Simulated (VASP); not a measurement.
TbSi2Ag2 (a cell with a defect), 5 atoms in the cell. The cell holds a defect, 5 atoms: a = 4.078 Å, b = 4.080 Å, c = 5.838 Å, α = 71.97°, β = 70.50°, γ = 90.88°. The cell was built by a generator and needn't be a form met in nature.

| Quantity | Value |
| --- | --- |
| Program | VASP 6.6.1 |
| Task | density of states |
| Functional | PBE |
| Potentials or basis | VASP PAW PBE potentials, release 64 (Tb, Si, Ag) |
| Cutoff | 520 eV |
| k mesh | 5 × 5 × 4, shifted |
| Occupations | fermi-dirac, width 0.1 eV |
| Spin | no spin polarisation |
| Dipole correction | no |
| k mesh for the DOS | 8 × 8 × 6 |
| Occupations for the DOS | tetrahedron |
| Further INCAR settings | ALGO = Fast; EDIFF = 1e-06; NBANDS = 32 |

Potentials or basis: VASP PAW PBE potentials, release 64 (Tb, Si, Ag).

The run is started by

```sh
$ cat potpaw_PBE.64/Tb/POTCAR potpaw_PBE.64/Si/POTCAR potpaw_PBE.64/Ag/POTCAR > POTCAR
$ cp INCAR.step1 INCAR
$ cp KPOINTS.step1 KPOINTS
$ mpirun -np 1 vasp_std > vasp.out
$ cp INCAR.step2 INCAR
$ cp KPOINTS.step2 KPOINTS
$ mpirun -np 1 vasp_std > vasp.out
```

Hardware: 1 thread of Intel(R) Xeon(R) 6975P-C (Granite Rapids), with other jobs on the host.

Task: Estimate the wall time of this run.

Result: Wall time 16 min on 1 thread of Intel(R) Xeon(R) 6975P-C (Granite Rapids), with other jobs on the host, peak memory 0.65 GiB. Counts: scf iterations 35, k points 196.
